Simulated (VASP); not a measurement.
Crystal: AsS2.

```
As S
1.0
     3.64942    0.00000    0.00000
    -1.82471    3.16049    0.00000
     0.00000    0.00000    5.91358
As S
1 2
Direct
  0.00000 0.00000 0.00000
  0.33333 0.66667 0.25000
  0.66667 0.33333 0.75000
```

The cell was built by a generator and needn't be a form met in nature.

* Program: VASP 6.6.1
* Task: relaxation of cell and atoms
* Functional: r2SCAN
* Dispersion: rVV10
* Potentials or basis: VASP PAW PBE potentials, release 64 (As, S)
* Cutoff: 600 eV
* k mesh: 8 × 8 × 5
* Occupations: gaussian, width 0.05 eV
* Spin: no spin polarisation

At the start: pressure -8.3 GPa; volume 22.74 Å³/atom.

How do energy, volume and symmetry change on relaxing?

Over 5 steps the energy falls by 92.6 meV/atom and the volume is 19.96 Å³/atom (-12.2 %); space group P-3m1 (No. 164, to 0.05 Å).

The path:
```tsv
step	energy change (eV)	largest force (eV/Å)	pressure (GPa)	volume (Å³)
1	0.0000	0.6567	-8.32	68.21
2	-0.2072	0.8435	5.42	57.19
3	-0.2600	0.3064	0.11	60.26
4	-0.2773	0.0454	0.06	59.93
5	-0.2777	0.0004	0.06	59.87
```

Final structure:
```
As S
1.0
     3.43970    0.00000    0.00000
    -1.71985    2.97887    0.00000
     0.00000    0.00000    5.84336
As S
1 2
Cartesian
  0.0000 0.0000 0.0000
  0.0000 1.9859 1.4539
  1.7199 0.9930 4.3895
```

Caveat: the PAW data sets were made with another functional, which shifts forces and pressure a little.

Cost: the VASP run behind this (3 atoms in its input) needed 7.7 min of wall time on one MPI rank of Intel Xeon 6975P-C (Granite Rapids). Command: `mpirun -np 1 vasp_std > vasp.out`. The host was shared with other jobs, which can slow a run.
